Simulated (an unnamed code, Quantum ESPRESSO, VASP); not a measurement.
# One structure in several programs: Bi (P2_1/m, 4 atoms in the cell)

Self-consistent single point.

```yaml
crystal:
  lattice:
    - [4.51733, 0.00000, 0.00000]
    - [0.00000, 4.48236, 0.00000]
    - [-1.48056, 0.00000, 6.50406]
  atoms:
    - { symbol: Bi, position: [0.85569, 0.25000, 0.78518] }
    - { symbol: Bi, position: [0.14431, 0.75000, 0.21482] }
    - { symbol: Bi, position: [0.67717, 0.25000, 0.31790] }
    - { symbol: Bi, position: [0.32283, 0.75000, 0.68210] }
```

Shared settings, as the unnamed code writes them: kpoints.mp_grid.grid = 5 5 4; scf.occupations.method = gaussian; scf.occupations.width = 0.01 Ry. Potentials and cutoffs stand in the table.

```tsv
code	model	pressure (GPa)	largest force (eV/Å)	cutoff
unnamed code	LDA (PW92), default PAW files made with PBE	-0.78	0.172	30.9 Ry
Quantum ESPRESSO	LDA (PW92), PseudoDojo standard norm-conserving (LDA) pseudopotentials	-0.86	0.177	70 Ry
VASP	LDA (PZ), VASP's LDA PAW potentials (set 64)	-1.14	0.183	300 eV
```

Size of the force on each atom (eV/Å): Sizes of forces hide their directions.

```
code                Bi1    Bi2    Bi3    Bi4
----------------  -----  -----  -----  -----
unnamed           0.073  0.073  0.172  0.172
Quantum ESPRESSO  0.076  0.076  0.177  0.177
VASP              0.087  0.087  0.183  0.183
```

Spin-orbit coupling is off in all three runs, though it is strong in bismuth.

The spread over the programs that give each value: pressure within 0.36 GPa; largest force within 0.011 eV/Å.

The unnamed code's pressure is given at a fixed set of plane waves, as the other plane-wave codes print theirs. The same LDA comes in different parametrisations, which differ slightly.

On the base mesh (5 4 3) the same programs gave: the unnamed code pressure -0.72 GPa; Quantum ESPRESSO pressure -0.80 GPa; VASP pressure -1.09 GPa. The forces are not converged with the mesh: Quantum ESPRESSO's largest force was 0.098 eV/Å on the base mesh, against 0.177 eV/Å here. The close agreement between programs holds at equal mesh and says nothing of the converged forces.

VASP's run is marked for a possible Pulay error in its stress at this cutoff; no cutoff test was made.

The starting cell comes from a database of computed structures (which also holds hypothetical and non-ambient phases and stackings), without a prior relaxation at this level. Its lattice was rescaled by a random factor within 2.5 % of one.

Left out of this page: GPAW, Elk and SIESTA (not drawn, or without a comparable value); CP2K (on another mesh).

Keys are those of the unnamed code.
